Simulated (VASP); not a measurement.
# BiSb (Fm-3m) in VASP: single point with r2SCAN

Aim: the single point of BiSb with r2SCAN.

All numbers are computed with VASP 6.6.1; they aren't measurements. Logs are shortened: lines on timing, memory, paths and dates and some standing lists are left out, and cuts for length are marked.

### Step 1. The cell of the first run

Symmetry: Fm-3m, No. 225, cubic system. Conventional cell: a = 6.400 Å, b = 6.400 Å, c = 6.400 Å, α = 90.00°, β = 90.00°, γ = 90.00°. Bi (site symmetry m-3m) has 6 Sb at 3.20 Å within 4.2 Å. Within 4.2 Å of Sb (site symmetry m-3m) lie 6 Bi at 3.20 Å.

### Step 2. Single point, r2SCAN

POSCAR reads:

```
BiSb
1.0
    0.0000000000      3.2000570000      3.2000570000
    3.2000570000      0.0000000000      3.2000570000
    3.2000570000      3.2000570000      0.0000000000
Bi Sb
1 1
Direct
    0.0000000000      0.0000000000      0.0000000000
    0.5000000000      0.5000000000      0.5000000000
```

INCAR.step1 reads:

```
SYSTEM = BiSb
PREC     = Accurate       ! precision mode
ENCUT    = 550            ! plane-wave cutoff, eV
ISMEAR   = 1              ! smearing method
SIGMA    = 0.0466         ! smearing width, eV
LREAL    = .FALSE.        ! projectors in reciprocal space
LASPH    = .TRUE.         ! aspherical terms in the spheres
NELM     = 120            ! most SCF steps
NBANDS   = 17             ! bands
GGA      = PE             ! functional
ALGO     = Normal         ! electronic algorithm
EDIFF    = 1E-5           ! SCF threshold, eV
LWAVE    = .TRUE.         ! write WAVECAR
LCHARG   = .FALSE.        ! write CHGCAR
GGA_COMPAT= .FALSE.
```

INCAR.step2 reads:

```
SYSTEM = BiSb
PREC     = Accurate       ! precision mode
ENCUT    = 550            ! plane-wave cutoff, eV
EDIFF    = 1E-6           ! SCF threshold, eV
ISMEAR   = 1              ! smearing method
SIGMA    = 0.0466         ! smearing width, eV
LREAL    = .FALSE.        ! projectors in reciprocal space
LASPH    = .TRUE.         ! aspherical terms in the spheres
NELM     = 120            ! most SCF steps
ALGO     = Normal         ! electronic algorithm
ISIF     = 2              ! what is computed and relaxed
LWAVE    = .FALSE.        ! write WAVECAR
LCHARG   = .FALSE.        ! write CHGCAR
METAGGA  = R2SCAN         ! meta-GGA
LMIXTAU  = .TRUE.       
NBANDS   = 17             ! bands
ISTART   = 1            
GGA_COMPAT= .FALSE.
```

KPOINTS reads:

```
regular mesh
0
G
  7 7 7
  0 0 0
```

Potentials or basis: VASP PAW PBE potentials, release 64 (Bi_d, Sb).

The run is started by

```bash
> cat potpaw_PBE.64/Bi_d/POTCAR potpaw_PBE.64/Sb/POTCAR > POTCAR
> cp INCAR.step1 INCAR
> mpirun -np 1 vasp_std > vasp.out
> cp INCAR.step2 INCAR
> mpirun -np 1 vasp_std > vasp.out
```

OUTCAR:

```text
SYSTEM = BiSb
   PREC = Accurate
   ENCUT = 550
   EDIFF = 1E-6
   ISMEAR = 1
   LREAL = .FALSE.
   LASPH = .TRUE.
   NELM = 120
   ISIF = 2
   METAGGA = R2SCAN
   ISTART = 1

 ion  position               nearest neighbor table
   1  0.000  0.000  0.000-   2 3.20   2 3.20   2 3.20   2 3.20   2 3.20   2 3.20
   2  0.500  0.500  0.500-   1 3.20   1 3.20   1 3.20   1 3.20   1 3.20   1 3.20

  LATTYP: Found a face centered cubic cell.
 ALAT       =     6.4001140000

  Lattice vectors:

 A1 = (   0.0000000000,   3.2000570000,   3.2000570000)
 A2 = (   3.2000570000,   0.0000000000,   3.2000570000)
 A3 = (   3.2000570000,   3.2000570000,   0.0000000000)

Analysis of symmetry for initial positions (statically):
=====================================================================
 Subroutine PRICEL returns:
 Original cell was already a primitive cell.

 Routine SETGRP: Setting up the symmetry group for a
 face centered cubic supercell.

 Subroutine GETGRP returns: Found 48 space group operations
 (whereof 48 operations were pure point group operations)
 out of a pool of 48 trial point group operations.

The static configuration has the point symmetry O_h .

Analysis of symmetry for dynamics (positions and initial velocities):
=====================================================================
 Subroutine PRICEL returns:
 Original cell was already a primitive cell.

 Routine SETGRP: Setting up the symmetry group for a
 face centered cubic supercell.

 Subroutine GETGRP returns: Found 48 space group operations
 (whereof 48 operations were pure point group operations)
 out of a pool of 48 trial point group operations.

The dynamic configuration has the point symmetry O_h .

 Subroutine INISYM returns: Found 48 space group operations
 (whereof 48 operations are pure point group operations),
 and found     1 'primitive' translations

----------------------------------------------------------------------------------------

                                     Primitive cell

  volume of cell :      65.5395

  direct lattice vectors                    reciprocal lattice vectors
     0.000000000  3.200057000  3.200057000    -0.156247217  0.156247217  0.156247217
     3.200057000  0.000000000  3.200057000     0.156247217 -0.156247217  0.156247217
     3.200057000  3.200057000  0.000000000     0.156247217  0.156247217 -0.156247217

  length of vectors
     4.525564010  4.525564010  4.525564010     0.270628118  0.270628118  0.270628118

[... 69 lines left out ...]
   ISPIN  =      1    spin polarized calculation?
   LNONCOLLINEAR =      F non collinear calculations
   LSORBIT =      F    spin-orbit coupling
   LASPH  =      T    aspherical Exc in radial PAW
   ENCUT  =  550.0 eV  40.42 Ry    6.36 a.u.   8.65  8.65  8.65*2*pi/ulx,y,z
   NELM   =    120;   NELMIN=  2; NELMDL=  0     # of ELM steps
   EDIFF  = 0.1E-05   stopping-criterion for ELM
   LREAL  =      F    real-space projection
   EDIFFG = 0.1E-04   stopping-criterion for IOM
   NSW    =      0    number of steps for IOM
[... 5 lines left out ...]
   TEBEG  =    0.0;   TEEND  =   0.0 temperature during run
   PSTRESS=    0.0 pullay stress
   NELECT =      20.0000    total number of electrons
   NUPDOWN=      -1.0000    fix difference up-down
   EMIN   =  10.00;   EMAX   =-10.00  energy-range for DOS
   EFERMI =   0.00;   METHOD = LEGACY
   ISMEAR =     1;   SIGMA  =   0.05  broadening in eV -4-tet -1-fermi 0-gaus
   EFERMI_NEDOS =   21; number of points for ismear=-14 and -15
   IALGO  =     38    algorithm
   IMIX   =      4    mixing-type and parameters
     AMIX     =   0.40;   BMIX     =  1.00
     AMIX_MAG =   1.60;   BMIX_MAG =  1.00
  volume/ion in A,a.u.               =      32.77       221.14
  Fermi-wavevector in a.u.,A,eV,Ry     =   1.102175  2.082808 16.528210  1.214789
  Thomas-Fermi vector in A             =   2.238614
   LORBIT       =      0    0 simple, 1 ext, 2 COOP (PROOUT), +10 PAW based schemes
   METAGGA = R2SCAN    functional components
   LHFCALC =     F    Hartree Fock is set to
   AEXX    =    0.0000 exact exchange contribution
   IVDW    =     0    specifies the selected vdW correction
   LEPSILON=     F    determine dielectric tensor
   LRPA    =     F    only Hartree local field effects (RPA)
 non-spin polarized calculation
 Methfessel and Paxton  Order N= 1 SIGMA  =   0.05
  energy-cutoff  :      550.00
  volume of cell :       65.54
 maximum number of plane-waves:      1940
   NGX = 17   NGY = 17   NGZ = 17

 number of electron      20.0000005 magnetization

 Free energy of the ion-electron system (eV)
  ---------------------------------------------------
  ext. energy  EPLUGINS =         0.00000000
  ---------------------------------------------------
  free energy    TOTEN  =       -84.10589193 eV

  energy without entropy =      -84.10612705  energy(sigma->0) =      -84.10597030

 E-fermi :   6.4659     XC(G=0): -10.1582

 val. band max:        6.3660013037   @ k =   0.1429   0.1429   0.0000
 cond. band min:       6.5049643324   @ k =  -0.2857   0.1429   0.0000
 fundamental gap:      0.1389630287
 Fermi energy:         6.4658657115

 k-point     1 :       0.0000    0.0000    0.0000
  band No.  band energies     occupation
      1     -17.1398      2.00000
      2     -17.1398      2.00000
      3     -17.1295      2.00000
      4     -17.1295      2.00000
      5     -17.1295      2.00000
      6      -6.7859      2.00000
[... 377 lines left out ...]
      4     -17.1235      2.00000
      5     -17.1173      2.00000
      6      -4.6069      2.00000
[... 9 lines left out ...]
     16      16.8730      0.00000
     17      17.3523      0.00000

------------------------ aborting loop because EDIFF is reached ----------------------------------------

  FORCE on cell =-STRESS in cart. coord.  units (eV):
  Direction    XX          YY          ZZ          XY          YZ          ZX
  --------------------------------------------------------------------------------------
  -------------------------------------------------------------------------------------
  Total       -0.4358498     -0.4358498     -0.4358498     -0.0000000     -0.0000000      0.0000000
  in kB      -10.6547756    -10.6547756    -10.6547756     -0.0000000     -0.0000000      0.0000000
  external PRESSURE =     -10.6547756 kB  Pullay stress =       0.0000000 kB

 VOLUME and BASIS-vectors are now :
 -----------------------------------------------------------------------------
  energy-cutoff  :      550.00
  volume of cell :       65.54
      direct lattice vectors                 reciprocal lattice vectors
     0.000000000  3.200057000  3.200057000    -0.156247217  0.156247217  0.156247217
     3.200057000  0.000000000  3.200057000     0.156247217 -0.156247217  0.156247217
     3.200057000  3.200057000  0.000000000     0.156247217  0.156247217 -0.156247217

 POSITION                                       TOTAL-FORCE (eV/Angst)
 -----------------------------------------------------------------------------------
      0.00000      0.00000      0.00000         0.000000      0.000000      0.000000
      3.20006      3.20006      3.20006         0.000000      0.000000     -0.000000
 -----------------------------------------------------------------------------------
    total drift:                               -0.000000      0.000000      0.000000

  FREE ENERGIE OF THE ION-ELECTRON SYSTEM (eV)
  ---------------------------------------------------
  free  energy   TOTEN  =       -84.1058919291 eV

  energy  without entropy=      -84.1061270505  energy(sigma->0) =      -84.10597030
```

Run time: 2.5 min. Hardware: 1 thread of Intel Xeon 8259CL, shared host; peak memory 0.22 GiB.

Results:

```yaml
Free_energy: -84.1059 eV
Pressure: -1.1 GPa
Band_gap_on_the_k_mesh: 0.14 eV (least direct gap 0.33 eV)
```

Caveat: the PAW data sets were made with another functional, which shifts forces and pressure a little; spin-orbit coupling is left out, which moves the levels of the heavy elements; an odd mesh through Γ misses points on the zone boundary, where band edges can lie.
